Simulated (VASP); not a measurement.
# Mo20Se: core-level shifts

Aim: how the core levels of Mo20Se differ from atom to atom, with and without the screening of the hole.

Program: VASP 6.6.1. Level of theory: PBE, no spin polarisation; plane waves and PAW (Se, Mo_sv), in the first sound run; inputs show where later runs differ. Results are calculated unless marked as measured.

## (1) Set-up

The cell holds 21 atoms: 1 Se and 20 Mo. Its edges and angles: a = 6.320 Å, b = 6.320 Å, c = 22.870 Å, α = 90.0°, β = 90.0°, γ = 90.0°. It derives from Mo. Adsorbate: added Se, site hollow, coverage in monolayers 0.25, cell 2x2, faces one. Regions: adsorbate, 1 atom (1 Se); layer 1, 4 atoms (4 Mo); layer 2, 4 atoms (4 Mo); layer 3, 4 atoms (4 Mo); other layers, 8 atoms (8 Mo). Vacuum lies along c.

## (2) Relaxation

The free atoms are relaxed first inside the given cell, which is kept (ISIF = 0), since local probes depend on the positions.

File INCAR:

```
SYSTEM = Mo20Se
PREC = Normal
ENCUT = 330
EDIFF = 1E-05
NELM = 100
ISMEAR = 0
SIGMA = 0.1
LREAL = Auto
ALGO = Fast
GGA = PE
NBANDS = 177
LASPH = .TRUE.
LWAVE = .FALSE.
LCHARG = .FALSE.
NCORE = 8
IBRION = 2
NSW = 50
ISIF = 0
EDIFFG = -0.05
```

File POSCAR:

```
Mo20Se
1.0
    6.3200000000      0.0000000000      0.0000000000
    0.0000000000      6.3200000000      0.0000000000
    0.0000000000      0.0000000000     22.8700000000
Se Mo
1 20
Selective dynamics
Direct
    0.2511977960      0.2500000000      0.6720594670  T T T
    0.0000000000      0.0000000000      0.6042850900  T T T
    0.5000000000      0.0000000000      0.6042850900  T T T
    0.0000000000      0.5000000000      0.6042850900  T T T
    0.5000000000      0.5000000000      0.6042850900  T T T
    0.2500000000      0.2500000000      0.5351989510  T T T
    0.7500000000      0.2500000000      0.5351989510  T T T
    0.2500000000      0.7500000000      0.5351989510  T T T
    0.7500000000      0.7500000000      0.5351989510  T T T
    0.0000000000      0.0000000000      0.4661128120  F F F
    0.5000000000      0.0000000000      0.4661128120  F F F
    0.0000000000      0.5000000000      0.4661128120  F F F
    0.5000000000      0.5000000000      0.4661128120  F F F
    0.2500000000      0.2500000000      0.3970266720  F F F
    0.7500000000      0.2500000000      0.3970266720  F F F
    0.2500000000      0.7500000000      0.3970266720  F F F
    0.7500000000      0.7500000000      0.3970266720  F F F
    0.0000000000      0.0000000000      0.3279405330  F F F
    0.5000000000      0.0000000000      0.3279405330  F F F
    0.0000000000      0.5000000000      0.3279405330  F F F
    0.5000000000      0.5000000000      0.3279405330  F F F
```

File KPOINTS:

```
Automatic mesh
0
Gamma
3 3 1
0 0 0
```

The projector-augmented-wave data sets are Se and Mo_sv (PBE family, release 64).

Launch:

```
$ mpirun -np 8 vasp_std
```

The log of the run:

```text
[banner, memory and clock lines left out]
running    8 mpi-ranks, on    1 nodes
 distrk:  each k-point on    8 cores,    1 groups
 distr:  one band on    8 cores,    1 groups

 POSCAR found type information on POSCAR SeMo
 POSCAR found :  2 types and      21 ions
|                                                                             |
|           W    W    AA    RRRRR   N    N  II  N    N   GGGG   !!!           |
|           W    W   A  A   R    R  NN   N  II  NN   N  G    G  !!!           |
|           W    W  A    A  R    R  N N  N  II  N N  N  G       !!!           |
|           W WW W  AAAAAA  RRRRR   N  N N  II  N  N N  G  GGG   !            |
|           WW  WW  A    A  R   R   N   NN  II  N   NN  G    G                |
|           W    W  A    A  R    R  N    N  II  N    N   GGGG   !!!           |
|                                                                             |
|     For optimal performance we recommend to set                             |
|       NCORE = 2 up to number-of-cores-per-socket                            |
|     NCORE specifies how many cores store one orbital (NPAR=cpu/NCORE).      |
|     This setting can greatly improve the performance of VASP for DFT.       |
|     The default, NCORE=1 might be grossly inefficient on modern             |
|     multi-core architectures or massively parallel machines. Do your        |
|     Unfortunately you need to use the default for GW and RPA                |
|     calculations (for HF NCORE is supported but not extensively tested      |
|     yet).                                                                   |
|                                                                             |

 LDA part: xc-table for (Slater+PW92), standard interpolation
 POSCAR, INCAR and KPOINTS ok, starting setup
 FFT: planning ... GRIDC
 FFT: planning ... GRID_SOFT
 FFT: planning ... GRID
 WAVECAR not read
 entering main loop
       N       E                     dE             d eps       ncg     rms          rms(c)
DAV:   1     0.217206294973E+04    0.21721E+04   -0.15563E+05  2000   0.105E+03
DAV:   2    -0.125516278805E+03   -0.22976E+04   -0.22148E+04  1639   0.367E+02
DAV:   3    -0.223309157957E+03   -0.97793E+02   -0.93333E+02  1856   0.596E+01
DAV:   4    -0.227804179051E+03   -0.44950E+01   -0.43458E+01  1880   0.925E+00
DAV:   5    -0.227997319211E+03   -0.19314E+00   -0.19045E+00  1904   0.157E+00    0.541E+01
RMM:   6    -0.235115813259E+03   -0.71185E+01   -0.15297E+02  1660   0.184E+01    0.319E+01
RMM:   7    -0.266403298669E+03   -0.31287E+02   -0.63391E+01  1556   0.149E+01    0.374E+01
RMM:   8    -0.256683892006E+03    0.97194E+01   -0.48568E+01  1633   0.102E+01    0.336E+01
RMM:   9    -0.210539442010E+03    0.46144E+02   -0.15709E+01  1506   0.700E+00    0.124E+01
RMM:  10    -0.208517193944E+03    0.20222E+01   -0.46107E+00  1651   0.352E+00    0.664E+00
RMM:  11    -0.208514664477E+03    0.25295E-02   -0.14602E+00  1851   0.125E+00    0.594E+00
RMM:  12    -0.208553328478E+03   -0.38664E-01   -0.23719E-01  1806   0.705E-01    0.561E+00
RMM:  13    -0.208743702146E+03   -0.19037E+00   -0.70166E-01  1831   0.141E+00    0.557E+00
RMM:  14    -0.208454932119E+03    0.28877E+00   -0.59092E-01  1883   0.136E+00    0.391E+00
RMM:  15    -0.208242165741E+03    0.21277E+00   -0.29315E-01  1780   0.862E-01    0.228E+00
RMM:  16    -0.208190081514E+03    0.52084E-01   -0.21725E-01  1839   0.516E-01    0.116E+00
RMM:  17    -0.208191756273E+03   -0.16748E-02   -0.63843E-02  1918   0.307E-01    0.889E-01
RMM:  18    -0.208189403329E+03    0.23529E-02   -0.28452E-02  1802   0.233E-01    0.517E-01
RMM:  19    -0.208189184980E+03    0.21835E-03   -0.16270E-02  1870   0.156E-01    0.241E-01
RMM:  20    -0.208190143056E+03   -0.95808E-03   -0.83954E-03  1883   0.110E-01    0.704E-02
RMM:  21    -0.208190860260E+03   -0.71720E-03   -0.34128E-03  1880   0.617E-02    0.808E-02
RMM:  22    -0.208191137244E+03   -0.27698E-03   -0.10615E-03  1425   0.361E-02    0.748E-02
RMM:  23    -0.208191266746E+03   -0.12950E-03   -0.38575E-04  1347   0.239E-02    0.424E-02
RMM:  24    -0.208191423246E+03   -0.15650E-03   -0.17904E-04  1328   0.146E-02    0.202E-02
RMM:  25    -0.208191557321E+03   -0.13407E-03   -0.81230E-05  1219   0.103E-02    0.899E-03
RMM:  26    -0.208191646216E+03   -0.88896E-04   -0.33132E-05   962   0.523E-03    0.485E-03
RMM:  27    -0.208191686482E+03   -0.40266E-04   -0.15127E-05   789   0.381E-03    0.254E-03
RMM:  28    -0.208191707745E+03   -0.21264E-04   -0.85317E-06   554   0.263E-03    0.139E-03
RMM:  29    -0.208191717863E+03   -0.10117E-04   -0.45437E-06   458   0.220E-03    0.130E-03
RMM:  30    -0.208191729390E+03   -0.11528E-04   -0.32684E-06   459   0.214E-03    0.621E-04
RMM:  31    -0.208191738273E+03   -0.88833E-05   -0.19359E-06   514   0.212E-03
   1 F= -.20819174E+03 E0= -.20811026E+03  d E =-.208192E+03
 curvature:   0.00 expect dE= 0.000E+00 dE for cont linesearch  0.000E+00
 trial: gam= 0.00000 g(F)=  0.319E+00 g(S)=  0.000E+00 ort = 0.000E+00 (trialstep = 0.100E+01)
 search vector abs. value=  0.319E+00
 bond charge predicted
       N       E                     dE             d eps       ncg     rms          rms(c)
DAV:   1    -0.208071273081E+03    0.12046E+00   -0.10065E+02  1418   0.356E+01    0.244E+00
RMM:   2    -0.208556352450E+03   -0.48508E+00   -0.35877E+00  1430   0.558E+00    0.262E+00
RMM:   3    -0.208581302544E+03   -0.24950E-01   -0.49613E-01  1612   0.176E+00    0.253E+00
RMM:   4    -0.208455664617E+03    0.12564E+00   -0.17303E-01  1660   0.870E-01    0.988E-01
RMM:   5    -0.208436106624E+03    0.19558E-01   -0.63812E-02  1603   0.511E-01    0.505E-01
RMM:   6    -0.208438051363E+03   -0.19447E-02   -0.18996E-02  1763   0.263E-01    0.289E-01
RMM:   7    -0.208438696684E+03   -0.64532E-03   -0.73342E-03  1716   0.154E-01    0.180E-01
RMM:   8    -0.208439392712E+03   -0.69603E-03   -0.39103E-03  1789   0.999E-02    0.220E-01
RMM:   9    -0.208438694077E+03    0.69864E-03   -0.14409E-03  1598   0.655E-02    0.677E-02
RMM:  10    -0.208438711380E+03   -0.17304E-04   -0.68982E-04  1697   0.351E-02    0.527E-02
RMM:  11    -0.208438683769E+03    0.27611E-04   -0.21828E-04  1353   0.212E-02    0.184E-02
RMM:  12    -0.208438696676E+03   -0.12907E-04   -0.97192E-05  1136   0.109E-02    0.113E-02
RMM:  13    -0.208438704669E+03   -0.79931E-05   -0.34287E-05   977   0.724E-03
   2 F= -.20843870E+03 E0= -.20836827E+03  d E =-.246966E+00
[... from here on, the cycles between the ionic steps are left out ...]
   3 F= -.20850954E+03 E0= -.20844625E+03  d E =-.317799E+00
   4 F= -.20851138E+03 E0= -.20844709E+03  d E =-.319643E+00
   5 F= -.20854054E+03 E0= -.20847774E+03  d E =-.291540E-01
   6 F= -.20855582E+03 E0= -.20849442E+03  d E =-.444377E-01
   7 F= -.20857067E+03 E0= -.20850932E+03  d E =-.148517E-01
   8 F= -.20857438E+03 E0= -.20851307E+03  d E =-.185597E-01
   9 F= -.20857447E+03 E0= -.20851318E+03  d E =-.186491E-01
  10 F= -.20857963E+03 E0= -.20851895E+03  d E =-.516211E-02
  11 F= -.20858188E+03 E0= -.20852166E+03  d E =-.741608E-02
  12 F= -.20858780E+03 E0= -.20852704E+03  d E =-.591597E-02
  13 F= -.20860122E+03 E0= -.20853766E+03  d E =-.193401E-01
  14 F= -.20857945E+03 E0= -.20851183E+03  d E =0.243456E-02
  15 F= -.20860309E+03 E0= -.20853841E+03  d E =-.212105E-01
  16 F= -.20860618E+03 E0= -.20854085E+03  d E =-.308090E-02
  17 F= -.20861466E+03 E0= -.20854780E+03  d E =-.115677E-01
  18 F= -.20862448E+03 E0= -.20855677E+03  d E =-.213884E-01
  19 F= -.20863536E+03 E0= -.20856759E+03  d E =-.108811E-01
  20 F= -.20864413E+03 E0= -.20857525E+03  d E =-.196433E-01
  21 F= -.20864483E+03 E0= -.20857140E+03  d E =-.203479E-01
  22 F= -.20864668E+03 E0= -.20857528E+03  d E =-.221943E-01
  23 F= -.20864887E+03 E0= -.20857761E+03  d E =-.218762E-02
  24 F= -.20864938E+03 E0= -.20857823E+03  d E =-.270181E-02
  25 F= -.20865010E+03 E0= -.20857903E+03  d E =-.721118E-03
  26 F= -.20865108E+03 E0= -.20858019E+03  d E =-.170204E-02
 curvature:  -1.85 expect dE=-0.583E-03 dE for cont linesearch -0.403E-05
 trial: gam= 0.27640 g(F)=  0.315E-03 g(S)=  0.000E+00 ort = 0.528E-04 (trialstep = 0.124E+01)
 search vector abs. value=  0.442E-03
 bond charge predicted
       N       E                     dE             d eps       ncg     rms          rms(c)
DAV:   1    -0.208650856197E+03    0.22990E-03   -0.17402E-01  1454   0.141E+00    0.739E-02
RMM:   2    -0.208651435190E+03   -0.57899E-03   -0.55769E-03  1395   0.214E-01    0.696E-02
RMM:   3    -0.208651545710E+03   -0.11052E-03   -0.73862E-04  1569   0.652E-02    0.812E-02
RMM:   4    -0.208651405410E+03    0.14030E-03   -0.21420E-04  1539   0.298E-02    0.346E-02
RMM:   5    -0.208651391161E+03    0.14248E-04   -0.73689E-05  1255   0.166E-02    0.193E-02
RMM:   6    -0.208651408400E+03   -0.17239E-04   -0.34695E-05  1054   0.104E-02    0.221E-02
RMM:   7    -0.208651407693E+03    0.70763E-06   -0.14542E-05   880   0.729E-03
  27 F= -.20865141E+03 E0= -.20858065E+03  d E =-.326341E-03
 trial-energy change:   -0.000326  1 .order   -0.000306   -0.000408   -0.000204
 step:   2.4834(harm=  2.4834)  dis= 0.00706  next Energy=  -208.651490 (dE=-0.409E-03)
 reached required accuracy - stopping structural energy minimisation
```

Run time: 5 min. Hardware: 8 MPI ranks of Intel Xeon Platinum 8559C (Emerald Rapids), shared host; peak memory 1.2 GiB.

Lines that name or quote the potential files are left out of all logs, and their timing lines are given in words.

From OUTCAR (step 2):

```text
ion  position               nearest neighbor table
   1  0.251  0.250  0.672-   3 2.72   5 2.72   4 2.72   2 2.72   6 3.13
   2  0.000  0.000  0.604-   1 2.72   6 2.74   7 2.74   8 2.74   9 2.74  10 3.16   4 3.16   3 3.16
                             4 3.16   3 3.16
   3  0.500  0.000  0.604-   1 2.72   6 2.74   7 2.74   8 2.74   9 2.74  11 3.16   5 3.16   2 3.16
                             5 3.16   2 3.16
   4  0.000  0.500  0.604-   1 2.72   6 2.74   7 2.74   8 2.74   9 2.74  12 3.16   5 3.16   2 3.16
                             2 3.16   5 3.16
   5  0.500  0.500  0.604-   1 2.72   6 2.74   7 2.74   8 2.74   9 2.74  13 3.16   4 3.16   3 3.16
                             3 3.16   4 3.16
   6  0.250  0.250  0.535-   2 2.74   3 2.74   4 2.74   5 2.74  10 2.74  11 2.74  12 2.74  13 2.74
                             1 3.13   7 3.16   8 3.16   8 3.16   7 3.16  14 3.16
   7  0.750  0.250  0.535-   2 2.74   3 2.74   4 2.74   5 2.74  10 2.74  11 2.74  12 2.74  13 2.74
                             6 3.16   9 3.16   9 3.16   6 3.16  15 3.16
   8  0.250  0.750  0.535-   2 2.74   3 2.74   4 2.74   5 2.74  10 2.74  11 2.74  12 2.74  13 2.74
                             6 3.16   9 3.16   6 3.16   9 3.16  16 3.16
   9  0.750  0.750  0.535-   2 2.74   3 2.74   4 2.74   5 2.74  10 2.74  11 2.74  12 2.74  13 2.74
                             7 3.16   8 3.16   7 3.16   8 3.16  17 3.16
  10  0.000  0.000  0.466-   6 2.74   7 2.74   8 2.74   9 2.74  14 2.74  15 2.74  16 2.74  17 2.74
                             2 3.16  11 3.16  12 3.16  12 3.16  11 3.16  18 3.16
  11  0.500  0.000  0.466-   6 2.74   7 2.74   8 2.74   9 2.74  14 2.74  15 2.74  16 2.74  17 2.74
                             3 3.16  10 3.16  13 3.16  13 3.16  10 3.16  19 3.16
  12  0.000  0.500  0.466-   6 2.74   7 2.74   8 2.74   9 2.74  14 2.74  15 2.74  16 2.74  17 2.74
                             4 3.16  10 3.16  13 3.16  10 3.16  13 3.16  20 3.16
  13  0.500  0.500  0.466-   6 2.74   7 2.74   8 2.74   9 2.74  14 2.74  15 2.74  16 2.74  17 2.74
                             5 3.16  11 3.16  12 3.16  11 3.16  12 3.16  21 3.16
  14  0.250  0.250  0.397-  18 2.74  19 2.74  20 2.74  21 2.74  10 2.74  11 2.74  12 2.74  13 2.74
                            15 3.16  16 3.16  16 3.16  15 3.16   6 3.16
  15  0.750  0.250  0.397-  18 2.74  19 2.74  20 2.74  21 2.74  10 2.74  11 2.74  12 2.74  13 2.74
                            14 3.16  17 3.16  17 3.16  14 3.16   7 3.16
  16  0.250  0.750  0.397-  18 2.74  19 2.74  20 2.74  21 2.74  10 2.74  11 2.74  12 2.74  13 2.74
                            14 3.16  17 3.16  14 3.16  17 3.16   8 3.16
  17  0.750  0.750  0.397-  18 2.74  19 2.74  20 2.74  21 2.74  10 2.74  11 2.74  12 2.74  13 2.74
                            15 3.16  16 3.16  15 3.16  16 3.16   9 3.16
  18  0.000  0.000  0.328-  14 2.74  15 2.74  16 2.74  17 2.74  19 3.16  20 3.16  20 3.16  19 3.16
                            10 3.16
  19  0.500  0.000  0.328-  14 2.74  15 2.74  16 2.74  17 2.74  18 3.16  21 3.16  21 3.16  18 3.16
                            11 3.16
  20  0.000  0.500  0.328-  14 2.74  15 2.74  16 2.74  17 2.74  18 3.16  21 3.16  18 3.16  21 3.16
                            12 3.16
  21  0.500  0.500  0.328-  14 2.74  15 2.74  16 2.74  17 2.74  19 3.16  20 3.16  19 3.16  20 3.16
                            13 3.16

  LATTYP: Found a simple tetragonal cell.
 ALAT       =     6.3200000000
 C/A-ratio  =     3.6186708861

 Subroutine GETGRP returns: Found  2 space group operations
 (whereof  1 operations were pure point group operations)

The static configuration has the point symmetry C_1 .
 The point group associated with its full space group is C_1h.

 Found      4 irreducible k-points:

   k-points           NKPTS =      4   k-points in BZ     NKDIM =      4   number of bands    NBANDS=    177

   dimension x,y,z NGX =    28 NGY =   28 NGZ =  108
   dimension x,y,z NGXF=    56 NGYF=   56 NGZF=  216

   ENCUT  =  330.0 eV  24.25 Ry    4.92 a.u.   9.36  9.36 33.88*2*pi/ulx,y,z

   NELECT =     286.0000    total number of electrons

 k-points in reciprocal lattice and weights: Automatic mesh
   0.00000000  0.00000000  0.00000000       0.111
   0.33333333  0.00000000  0.00000000       0.222
   0.00000000  0.33333333  0.00000000       0.222
   0.33333333  0.33333333  0.00000000       0.444

 average (electrostatic) potential at core
       1 -57.3336       2 -79.6330       3 -79.6351       4 -79.6330       5 -79.6351
       6 -79.8173       7 -79.7632       8 -79.7633       9 -79.6318      10 -79.9305
      11 -79.9311      12 -79.9305      13 -79.9311      14 -79.7691      15 -79.7395
      16 -79.7395      17 -79.7411      18 -79.6193      19 -79.6221      20 -79.6193
      21 -79.6221

 E-fermi :   1.9737

 k-point     1 :       0.0000    0.0000    0.0000
  band No.  band energies     occupation
    ...
    141       1.8196      1.97065
    142       1.8196      1.97063
    143       1.8621      1.88556
    144       1.9767      0.96592
    145       1.9769      0.96391
    146       2.0972      0.08066
    147       2.5243      0.00000
    148       2.5380      0.00000
    149       2.5381      0.00000
    150       2.8292      0.00000
    ...

 k-point     2 :       0.3333    0.0000    0.0000
  band No.  band energies     occupation
    ...
    138       1.3243      2.00000
    139       1.4908      2.00000
    140       1.7345      1.99928
    141       1.8714      1.85213
    142       2.0124      0.58439
    143       2.0928      0.09205
    144       2.1054      0.06242
    145       2.1435      0.01631
    146       2.3062      0.00000
    147       2.3370      0.00000
    ...

 k-point     3 :       0.0000    0.3333    0.0000
  band No.  band energies     occupation
    ...
    138       1.3244      2.00000
    139       1.4909      2.00000
    140       1.7344      1.99929
    141       1.8714      1.85204
    142       2.0123      0.58489
    143       2.0929      0.09175
    144       2.1055      0.06236
    145       2.1436      0.01626
    146       2.3062      0.00000
    147       2.3370      0.00000
    ...

  energy-cutoff  :      330.00
  volume of cell :      913.48
      direct lattice vectors                 reciprocal lattice vectors
     6.320000000  0.000000000  0.000000000     0.158227848  0.000000000  0.000000000
     0.000000000  6.320000000  0.000000000     0.000000000  0.158227848  0.000000000
     0.000000000  0.000000000 22.870000000     0.000000000  0.000000000  0.043725404

 POSITION                                       TOTAL-FORCE (eV/Angst)
 -----------------------------------------------------------------------------------
      1.58193      1.58000     14.97032         0.001365     -0.000000      0.025706
      6.23186      6.23751     13.73663         0.004630      0.014691     -0.006295
      3.24536      6.22892     13.73832        -0.005575     -0.004531     -0.002962
      6.23186      3.24249     13.73663         0.004630     -0.014691     -0.006295
      3.24536      3.25108     13.73832        -0.005575      0.004531     -0.002962
      1.57993      1.58000     12.26785         0.001167     -0.000000      0.020169
      4.74018      1.58000     12.26581         0.001054     -0.000000      0.002631
      1.57917      4.74000     12.26580        -0.000537     -0.000000      0.002396
      4.74046      4.74000     12.20842         0.001513     -0.000000     -0.010254
      0.00000      0.00000     10.66000         0.000765      0.005835     -0.132400
      3.16000      0.00000     10.66000        -0.003823     -0.001280     -0.121014
      0.00000      3.16000     10.66000         0.000765     -0.005835     -0.132400
      3.16000      3.16000     10.66000        -0.003823      0.001280     -0.121014
      1.58000      1.58000      9.08000         0.004611     -0.000000     -0.716197
      4.74000      1.58000      9.08000         0.002818     -0.000000     -1.025177
      1.58000      4.74000      9.08000         0.002026     -0.000000     -1.025180
      4.74000      4.74000      9.08000         0.003650     -0.000000     -1.433186
      0.00000      0.00000      7.50000        -0.089749     -0.087931      1.173781
      3.16000      0.00000      7.50000         0.084919     -0.086622      1.168434
      0.00000      3.16000      7.50000        -0.089749      0.087931      1.173781
      3.16000      3.16000      7.50000         0.084919      0.086622      1.168434
 -----------------------------------------------------------------------------------
    total drift:                               -0.005083      0.000000      0.012791

  FREE ENERGIE OF THE ION-ELECTRON SYSTEM (eV)
  ---------------------------------------------------
  free  energy   TOTEN  =      -208.6514076925 eV

  energy  without entropy=     -208.5098870763  energy(sigma->0) =     -208.58064738

 reached required accuracy - stopping structural energy minimisation

[... 1 further part left out ...]
```

The run keeps the 2 symmetry operations of its start, so it cannot find a distortion of lower symmetry.

(Part 1 of 3 ends here.)

[Lines on the potential files, build, host, timing and source positions are cut from VASP's logs without a mark.]

[Logs are printed without paths, hosts, clocks, repeated set-up lines and the standing remarks that a program may print on its own settings, such as how far it seeks lower states.]

[Hosts, paths, dates, database ids (printed as entryN), source tags and the programs' standing remarks are cut or masked in the printed files.]
